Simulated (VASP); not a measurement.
Computed with PBE GGA, VASP's PBE PAW potentials (set 64) (plane waves; VASP 6.6.1).

VASP ran on this input.

**POSCAR**
```
Zn35NO35
1
    4.9323206973    -8.5430314063     0.0000000000
    4.9323206973     8.5430314063     0.0000000000
    0.0000000000     0.0000000000    10.5847754337
Zn O N
35 35 1
Direct
  0.2240719944   0.1115725678   0.2523911093
  0.1108071159   0.2213538823   0.0006611700
  0.2252803406   0.1125707267   0.7467789981
  0.1124526325   0.2206125242   0.5006509996
  0.2224453561   0.4439321780   0.2508237716
  0.1111816889   0.5556245043   0.0017885384
  0.2215674610   0.4434975103   0.7516965278
  0.1115388254   0.5561103251   0.5015561081
  0.2225979208   0.7783567945   0.2507340280
  0.1111282664   0.8889982270   0.0005601026
  0.2225893382   0.7784782190   0.7509462414
  0.1151800832   0.8930475578   0.5002478761
  0.5545439435   0.1115364920   0.2523454836
  0.4440964871   0.2214749720   0.9941452977
  0.5541020837   0.1126575745   0.7466014415
  0.5529238399   0.4389330123   0.2496484883
  0.4446078729   0.5560583856   0.0000115085
  0.5552035207   0.4436252292   0.7493345107
  0.4422614634   0.5526963780   0.5030062498
  0.5545219729   0.7770275470   0.2516083201
  0.4445791357   0.8890587675   0.0004072622
  0.5564471591   0.7794447143   0.7507175574
  0.4448876517   0.8930037721   0.5001503921
  0.8893117979   0.1117924227   0.2512613367
  0.7772305475   0.2213983853   0.0006016612
  0.8887748531   0.1107825241   0.7507643145
  0.7754117893   0.2206086762   0.5006697932
  0.8883600889   0.4439653100   0.2508600317
  0.7782401706   0.5560837845   0.0000669934
  0.8887677521   0.4435811996   0.7516466050
  0.7776114599   0.5528900233   0.5030089697
  0.8893390698   0.7770897348   0.2516671402
  0.7777414018   0.8887766151   0.0023558323
  0.8897323257   0.7795419575   0.7507616961
  0.7776701859   0.8883899321   0.4985686714
  0.2025205527   0.1015152458   0.4340587046
  0.1111972848   0.2227746475   0.1893768326
  0.2198109891   0.1096780059   0.9395984565
  0.1105865317   0.2226376136   0.6904033976
  0.2217423204   0.4446261659   0.4415242253
  0.1109743529   0.5551120900   0.1912641030
  0.2221593003   0.4446783673   0.9407339180
  0.1112078242   0.5556055727   0.6908392379
  0.2218729282   0.7767316651   0.4410337610
  0.1103155253   0.8873889036   0.1893392905
  0.2219054528   0.7771397363   0.9401673725
  0.1108844660   0.8884634904   0.6900533984
  0.5663439774   0.1014888287   0.4338767884
  0.4437606510   0.2206391421   0.1858349354
  0.5566431072   0.1098045045   0.9394619163
  0.4456358193   0.2245457121   0.7090480899
  0.4442242005   0.5544392058   0.1889487146
  0.5569670201   0.4470112693   0.9409232576
  0.4438296958   0.5567738845   0.6912794231
  0.5532807117   0.7754227883   0.4416772201
  0.4438302093   0.8873228250   0.1892475870
  0.5561600687   0.7780397135   0.9399300377
  0.4442630419   0.8884418129   0.6900372268
  0.8894721583   0.1116947044   0.4409306286
  0.7785582756   0.2228565736   0.1892865728
  0.8885550296   0.1104327845   0.9401358324
  0.7788665715   0.2227157000   0.6904340664
  0.8899396048   0.4446419386   0.4414931371
  0.7771656826   0.5545583179   0.1889510360
  0.8892886277   0.4447225025   0.9406913477
  0.7797424031   0.5568078076   0.6912764486
  0.8893132018   0.7756903081   0.4416996094
  0.7775513971   0.8883157548   0.1918836731
  0.8886181217   0.7780076629   0.9399818930
  0.7778023290   0.8889641629   0.6889817323
  0.5699469695   0.4727701648   0.4313390996
```

INCAR:
```
ALGO=Fast
EDIFF=1E-6
ENCUT=400
GGA=PE
ISMEAR=0
ISPIN=2
ISYM=0
LASPH=.TRUE.
LCHARG=.FALSE.
LHYPERFINE=.TRUE.
LMAXMIX=4
LORBIT=11
LREAL=Auto
LWAVE=.FALSE.
MAGMOM=71*0.0282
NELECT=634.0
NELM=100
NELMIN=4
NUPDOWN=2
PREC=Normal
SIGMA=0.05
SYSTEM=Zn35NO35
```

File KPOINTS:
```
Automatic mesh
0
Gamma
1 1 1
0 0 0
```

POTCAR, in this order: Zn O N (PBE.64 set). Program: vasp_gam. Read from the step before: WAVECAR.

The cell is charged, with a uniform compensating background.  The supercell is sampled at Γ alone, which is coarse: total energies, pressure and levels can be off, energies of defects by several tenths of an eV.

Task: What does the run give for the energy per atom (σ→0)?

Result: 
The energy per atom (σ→0) is -4.423 eV/atom. The cell moment is no result here: NUPDOWN holds it at 2 μB, and other spin states would need runs of their own.

### OSZICAR
```
       N       E                     dE             d eps       ncg     rms          rms(c)
DAV:   1    -0.314029150445E+03   -0.31403E+03   -0.89518E-04  2272   0.141E-01    0.122E-01
RMM:   2    -0.314029659801E+03   -0.50936E-03   -0.11078E-03  1765   0.487E-02    0.324E-01
RMM:   3    -0.314029000701E+03    0.65910E-03   -0.42426E-04  1646   0.400E-02    0.304E-02
RMM:   4    -0.314029024624E+03   -0.23924E-04   -0.74394E-05  1687   0.115E-02    0.114E-02
RMM:   5    -0.314029028644E+03   -0.40196E-05   -0.26852E-05  1469   0.671E-03    0.488E-03
RMM:   6    -0.314029029197E+03   -0.55347E-06   -0.36313E-06  1171   0.276E-03
   1 F= -.31402903E+03 E0= -.31401338E+03  d E =-.312904E-01  mag=     2.0000
```

The cell is a supercell with a defect, built from ZnO (wurtzite): N_O-vac_Zn, charge +1.
